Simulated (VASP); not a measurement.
Method: PBE GGA, VASP's PBE PAW potentials (set 64) (plane waves; VASP 6.6.1).

Input for VASP

POSCAR:
```
CdS(110) slab
1
    7.2835432441     0.0000000000     0.0000000000
    0.0000000000     6.8297415977     0.0000000000
    0.0000000000     0.0000000000    29.9541174238
Cd S
14 14
Direct
  0.1239526532   0.0180163296   0.3013928550
  0.8760473468   0.5180163296   0.3013928550
  0.6794135618   0.9910583595   0.3556839812
  0.3205864382   0.4910583595   0.3556839812
  0.1676312014   0.9993832459   0.4292716303
  0.8323687986   0.4993832459   0.4292716303
  0.6661992507   0.0002587452   0.5000000000
  0.3338007493   0.5002587452   0.5000000000
  0.1676312014   0.9993832459   0.5707283697
  0.8323687986   0.4993832459   0.5707283697
  0.6794135618   0.9910583595   0.6443160188
  0.3205864382   0.4910583595   0.6443160188
  0.1239526532   0.0180163296   0.6986071450
  0.8760473468   0.5180163296   0.6986071450
  0.1716845577   0.3746872590   0.2832149988
  0.8283154423   0.8746872590   0.2832149988
  0.6610197927   0.3709088495   0.3580158306
  0.3389802073   0.8709088495   0.3580158306
  0.1663224914   0.3767308355   0.4298525658
  0.8336775086   0.8767308355   0.4298525658
  0.6661645621   0.3771714968   0.5000000000
  0.3338354379   0.8771714968   0.5000000000
  0.1663224914   0.3767308355   0.5701474342
  0.8336775086   0.8767308355   0.5701474342
  0.6610197927   0.3709088495   0.6419841694
  0.3389802073   0.8709088495   0.6419841694
  0.1716845577   0.3746872590   0.7167850012
  0.8283154423   0.8746872590   0.7167850012
```

KPOINTS:
```
Automatic
0
Gamma
  3 3 1
0 0 0
```

**INCAR**
```
SYSTEM = CdS(110) slab
PREC = Normal
ENCUT = 400
EDIFF = 1E-6
NELM = 100
ALGO = Normal
LREAL = Auto
LASPH = .TRUE.
ISMEAR = 0
SIGMA = 0.05
GGA = PE
LMAXMIX = 4
LWAVE = .FALSE.
LCHARG = .FALSE.
NELMIN = 4
LDIPOL = .TRUE.
IDIPOL = 3
DIPOL = 0.5 0.5 0.5
LVHAR = .TRUE.
LORBIT = 11
```

POTCAR, in this order: Cd S (PBE.64 set). Program: vasp_std. Read from the step before: WAVECAR.

What VASP printed:

**OSZICAR**
```
       N       E                     dE             d eps       ncg     rms          rms(c)
DAV:   1    -0.839090938731E+02   -0.83909E+02   -0.52422E-05  1329   0.251E-02    0.150E-02
DAV:   2    -0.839090912040E+02    0.26691E-05   -0.20699E-05  1385   0.199E-02    0.914E-03
DAV:   3    -0.839090906627E+02    0.54132E-06   -0.45038E-06  1016   0.439E-03    0.613E-03
DAV:   4    -0.839090906883E+02   -0.25604E-07   -0.10163E-06   760   0.311E-03
   1 F= -.83909091E+02 E0= -.83909091E+02  d E =-.249194E-11
```

**OUTCAR**
```
------------------------ aborting loop because EDIFF is reached ----------------------------------------
  FORCE on cell =-STRESS in cart. coord.  units (eV):
  Direction    XX          YY          ZZ          XY          YZ          ZX
  --------------------------------------------------------------------------------------
  Total       -0.4744970     -3.6848018     -5.2672201      0.0000000      0.0000000      0.0000000
  in kB       -0.5102001     -3.9620615     -5.6635475      0.0000000      0.0000000      0.0000000
  external PRESSURE =      -3.3786030 kB  Pullay stress =       0.0000000 kB
  volume of cell :     1490.06
      direct lattice vectors                 reciprocal lattice vectors
     7.283543244  0.000000000  0.000000000     0.137295814  0.000000000  0.000000000
     0.000000000  6.829741598  0.000000000     0.000000000  0.146418424  0.000000000
     0.000000000  0.000000000 29.954117424     0.000000000  0.000000000  0.033384392
 POSITION                                       TOTAL-FORCE (eV/Angst)
 -----------------------------------------------------------------------------------
      0.90281      0.12305      9.02796         0.212211      0.345060      0.073222
      6.38073      3.53792      9.02796        -0.212211      0.345060      0.073222
      4.94854      6.76867     10.65420        -0.088908     -0.028899     -0.052593
      2.33501      3.35380     10.65420         0.088908     -0.028899     -0.052593
      1.22095      6.82553     12.85845         0.103456     -0.075864     -0.005948
      6.06259      3.41066     12.85845        -0.103456     -0.075864     -0.005948
      4.85229      0.00177     14.97706         0.010762      0.021232      0.000000
      2.43125      3.41664     14.97706        -0.010762      0.021232      0.000000
      1.22095      6.82553     17.09566         0.103456     -0.075864      0.005948
      6.06259      3.41066     17.09566        -0.103456     -0.075864      0.005948
      4.94854      6.76867     19.29992        -0.088908     -0.028899      0.052593
      2.33501      3.35380     19.29992         0.088908     -0.028899      0.052593
      0.90281      0.12305     20.92616         0.212211      0.345060     -0.073222
      6.38073      3.53792     20.92616        -0.212211      0.345060     -0.073222
      1.25047      2.55902      8.48346         0.354150     -0.270531      0.017577
      6.03307      5.97389      8.48346        -0.354150     -0.270531      0.017577
      4.81457      2.53321     10.72405         0.023687      0.018353      0.182479
      2.46898      5.94808     10.72405        -0.023687      0.018353      0.182479
      1.21142      2.57297     12.87585         0.019738     -0.006128     -0.170196
      6.07213      5.98785     12.87585        -0.019738     -0.006128     -0.170196
      4.85204      2.57598     14.97706         0.040516      0.014786      0.000000
      2.43150      5.99085     14.97706        -0.040516      0.014786      0.000000
      1.21142      2.57297     17.07826         0.019738     -0.006128      0.170196
      6.07213      5.98785     17.07826        -0.019738     -0.006128      0.170196
      4.81457      2.53321     19.23007         0.023687      0.018353     -0.182479
      2.46898      5.94808     19.23007        -0.023687      0.018353     -0.182479
      1.25047      2.55902     21.47066         0.354150     -0.270531     -0.017577
      6.03307      5.97389     21.47066        -0.354150     -0.270531     -0.017577
 -----------------------------------------------------------------------------------
    total drift:                                0.000000      0.021859      0.000002
  FREE ENERGIE OF THE ION-ELECTRON SYSTEM (eV)
  ---------------------------------------------------
  free  energy   TOTEN  =       -83.9090906883 eV

  energy  without entropy=      -83.9090906883  energy(sigma->0) =      -83.90909069

 total charge

# of ion       s       p       d       tot
------------------------------------------
    1        0.465   0.290   9.548  10.302
    2        0.465   0.290   9.548  10.302
    3        0.416   0.286   9.559  10.261
    4        0.416   0.286   9.559  10.261
    5        0.414   0.288   9.560  10.262
    6        0.414   0.288   9.560  10.262
    7        0.415   0.295   9.561  10.271
    8        0.415   0.295   9.561  10.271
    9        0.414   0.288   9.560  10.262
   10        0.414   0.288   9.560  10.262
   11        0.416   0.286   9.559  10.261
   12        0.416   0.286   9.559  10.261
   13        0.465   0.290   9.548  10.302
   14        0.465   0.290   9.548  10.302
   15        1.341   2.343   0.000   3.684
   16        1.341   2.343   0.000   3.684
   17        1.327   2.370   0.000   3.697
   18        1.327   2.370   0.000   3.697
   19        1.326   2.374   0.000   3.701
   20        1.326   2.374   0.000   3.701
   21        1.325   2.379   0.000   3.705
   22        1.325   2.379   0.000   3.705
   23        1.326   2.374   0.000   3.701
   24        1.326   2.374   0.000   3.701
   25        1.327   2.370   0.000   3.697
   26        1.327   2.370   0.000   3.697
   27        1.341   2.343   0.000   3.684
   28        1.341   2.343   0.000   3.684
--------------------------------------------------
tot         24.634  37.151 133.793 195.579
```
(Selected blocks of OUTCAR.)

File OUTCAR:
```
 val. band max:       -2.6405560173   @ k =   0.0000   0.0000   0.0000

 cond. band min:      -1.1710185101   @ k =   0.0000   0.0000   0.0000


 Fermi energy:        -2.4116740849

 k-point     1 :       0.0000    0.0000    0.0000
  band No.  band energies     occupation
      1     -14.5881      2.00000
      2     -14.4658      2.00000
      3     -14.3385      2.00000
      4     -14.2442      2.00000
      5     -14.2236      2.00000
      6     -14.2123      2.00000
      7     -14.1897      2.00000
      8     -14.1677      2.00000
      9     -14.1635      2.00000
     10     -14.1595      2.00000
     11     -14.0091      2.00000
     12     -14.0090      2.00000
     13     -13.8990      2.00000
     14     -13.8984      2.00000
     15     -10.1555      2.00000
     16     -10.1535      2.00000
     17     -10.1380      2.00000
     18     -10.1266      2.00000
     19     -10.0998      2.00000
     20     -10.0920      2.00000
     21     -10.0915      2.00000
     22     -10.0884      2.00000
     23     -10.0847      2.00000
     24     -10.0699      2.00000
     25     -10.0618      2.00000
     26     -10.0228      2.00000
     27     -10.0217      2.00000
     28     -10.0215      2.00000
     29     -10.0196      2.00000
     30     -10.0171      2.00000
     31     -10.0125      2.00000
     32     -10.0079      2.00000
     33      -9.9920      2.00000
     34      -9.9912      2.00000
     35      -9.9440      2.00000
     36      -9.9407      2.00000
     37      -9.9315      2.00000
     38      -9.9310      2.00000
     39      -9.9228      2.00000
     40      -9.8850      2.00000
     41      -9.8825      2.00000
     42      -9.8820      2.00000
     43      -9.8714      2.00000
     44      -9.8655      2.00000
     45      -9.8602      2.00000
     46      -9.8598      2.00000
     47      -9.8369      2.00000
     48      -9.8334      2.00000
     49      -9.8271      2.00000
     50      -9.8241      2.00000
     51      -9.8133      2.00000
...
```

The run did not end as a converged relaxation.

The cell is a thin slab with vacuum, built from CdS (wurtzite): (110) face.
